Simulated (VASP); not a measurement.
Computed with PBE GGA, VASP's PBE PAW potentials (set 64) (plane waves; VASP).

The input files of a VASP run:

POSCAR:
```
BN
1.0
  2.5130770000   0.0000000000   0.0000000000
 -1.2565380000   2.1763890000   0.0000000000
  0.0000000000   0.0000000000   4.1592200000
B N
2 2
Direct
  0.6666670000   0.3333330000   0.9997200000
  0.3333330000   0.6666670000   0.4997200000
  0.6666670000   0.3333330000   0.6252800000
  0.3333330000   0.6666670000   0.1252800000
```

**KPOINTS**
```
Automatic mesh
0
Gamma
10 10 6
0 0 0
```

**KPOINTS_OPT**
```
k-points along high-symmetry lines
6
Line-mode
Reciprocal
  0.000000   0.000000   0.000000 ! GAMMA
  0.500000   0.000000   0.000000 ! M

  0.500000   0.000000   0.000000 ! M
  0.333333   0.333333   0.000000 ! K

  0.333333   0.333333   0.000000 ! K
  0.000000   0.000000   0.000000 ! GAMMA

  0.000000   0.000000   0.000000 ! GAMMA
  0.000000   0.000000   0.500000 ! A

  0.000000   0.000000   0.500000 ! A
  0.500000   0.000000   0.500000 ! L

  0.500000   0.000000   0.500000 ! L
  0.333333   0.333333   0.500000 ! H

  0.333333   0.333333   0.500000 ! H
  0.000000   0.000000   0.500000 ! A

  0.500000   0.000000   0.500000 ! L
  0.500000   0.000000   0.000000 ! M

  0.333333   0.333333   0.500000 ! H
  0.333333   0.333333   0.000000 ! K
```

INCAR:
```
LASPH = .True.   ! aspherical one-centre terms
SYSTEM = BN
SIGMA = 0.05   ! width (eV)
LREAL = .False.
ALGO = Normal
ISMEAR = -1   ! Fermi-Dirac
EDIFF = 1E-6   ! SCF stop (eV)
LCHARG = .False.
ENCUT = 400
PREC = Accurate
NELM = 100   ! most electronic steps
LWAVE = .False.
ISIF = 2   ! forces and stress, cell fixed
GGA = PE   ! PBE
```

POTCAR, in this order: B N (PBE.64 set). Program: vasp_std.

At this cut-off the stress carries a Pulay error, which pulls relaxed volumes low.

Q: What does the run give for the energy per atom (σ→0), pressure, band gap (over mesh and band path)?

A: 
- energy per atom (σ→0): -8.687 eV/atom
- band gap (over mesh and band path): 5.09 eV
- pressure: 13.28 GPa

### OSZICAR
```
...
DAV:   7    -0.347813354586E+02    0.17021E+00   -0.25695E-01  1584   0.464E+00    0.288E+00
DAV:   8    -0.347497219954E+02    0.31613E-01   -0.74015E-02  1488   0.256E+00    0.226E-01
DAV:   9    -0.347489865327E+02    0.73546E-03   -0.19890E-03  1732   0.423E-01    0.130E-01
DAV:  10    -0.347492133262E+02   -0.22679E-03   -0.33482E-04  1564   0.184E-01    0.238E-02
DAV:  11    -0.347492205916E+02   -0.72654E-05   -0.55149E-05  1700   0.627E-02    0.145E-02
DAV:  12    -0.347492214073E+02   -0.81568E-06   -0.84952E-06  1652   0.273E-02
   1 F= -.34749221E+02 E0= -.34749221E+02  d E =-.165560E-10
       N       E                     dE             ncg
```

The structure is wurtzite BN from a computed database's entry, with the cell scaled to a compressed volume, hence the positive pressure; how it stands against other phases isn't given here. The cell was not relaxed at this level.
